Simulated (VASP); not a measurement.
# MgBrCl: screened Coulomb integrals of an active space by constrained RPA

MgBrCl, molecule in box, 3 atoms in the cell.

| Functional | Screened U within a state, mean (eV) | Screened U' between states, mean (eV) | Screened J (eV) | Bare U within a state, mean (eV) | Bare U' between states, mean (eV) | Time (s) |
|---|---|---|---|---|---|---|
| LDA | 7.14 | 5.61 | 0.24 | 10.28 | 7.74 | 214 |
| PBE | 7.14 | 5.59 | 0.23 | 10.24 | 7.69 | 240 |
| r2SCAN | 7.48 | 5.83 | 0.24 | 10.34 | 7.73 | 599 |
| PBE0 | 7.73 | 6.01 | 0.24 | 10.26 | 7.64 | 305 |
| HSE06 | 7.53 | 5.83 | 0.24 | 10.28 | 7.66 | 306 |

Limits: the periodic box is only 6.37 Å wide at its narrowest and no larger one was tried.

## Input of the first row

INCAR.step1:
```
ENCUT = 350 ; PREC = Accurate
ISMEAR = -1 ; SIGMA = 0.02
LASPH = T ; EDIFF = 1E-7
GGA = CA ; ALGO = Normal
NELM = 150 ; LWAVE = T
LCHARG = F
```

INCAR.step2, as INCAR.step1 but for:
```
- ALGO = Normal
- NELM = 150
+ ALGO = Exact
+ NELM = 1
+ NBANDS = 128
+ LOPTICS = T
```

INCAR.step3:
```
ENCUT = 350 ; PREC = Accurate
ISMEAR = -1 ; SIGMA = 0.02
LASPH = T ; GGA = CA
ALGO = CRPA ; NBANDS = 128
ENCUTGW = 90 ; PRECFOCK = Fast
LOCALIZED_BASIS = BLOCH ; LWAVE = F
LCHARG = F ; NCRPA_BANDS = 7 8 9
NTARGET_STATES = 7 8 9
```

KPOINTS:
```
k-points
0
Gamma
  1 1 1
```

POSCAR:
```
MgBrCl
1.0
    6.7500000000      0.0000000000      0.0000000000
    0.0000000000      8.9000000000      0.0000000000
    0.0000000000      0.0000000000      6.3700000000
Cl Mg Br
1 1 1
Direct
    0.6293037000      0.7192584300      0.6072370500
    0.5038222200      0.5074382000      0.5034379900
    0.3706963000      0.2807415700      0.3927629500
```

Commands (each step's output is kept before the next begins):
```
cat potpaw_LDA.64/Cl_GW/POTCAR potpaw_LDA.64/Mg_GW/POTCAR potpaw_LDA.64/Br_GW/POTCAR > POTCAR
cp INCAR.step1 INCAR
mpirun -np 4 vasp_std > vasp.out
cp INCAR.step2 INCAR
mpirun -np 4 vasp_std > vasp.out
cp INCAR.step3 INCAR
mpirun -np 4 vasp_std > vasp.out
```

Changes of the last row against the first:
```
(all steps)
- GGA = CA
+ GGA = PE
+ LHFCALC = True
+ HFSCREEN = 0.2
- cat potpaw_LDA.64/Cl_GW/POTCAR potpaw_LDA.64/Mg_GW/POTCAR potpaw_LDA.64/Br_GW/POTCAR > POTCAR
+ cat potpaw_PBE.64/Cl_GW/POTCAR potpaw_PBE.64/Mg_GW/POTCAR potpaw_PBE.64/Br_GW/POTCAR > POTCAR
```

VASP 6.6.1 took 214 s on 4 cores (Intel Xeon Platinum 8488C (Sapphire Rapids)), a shared host.
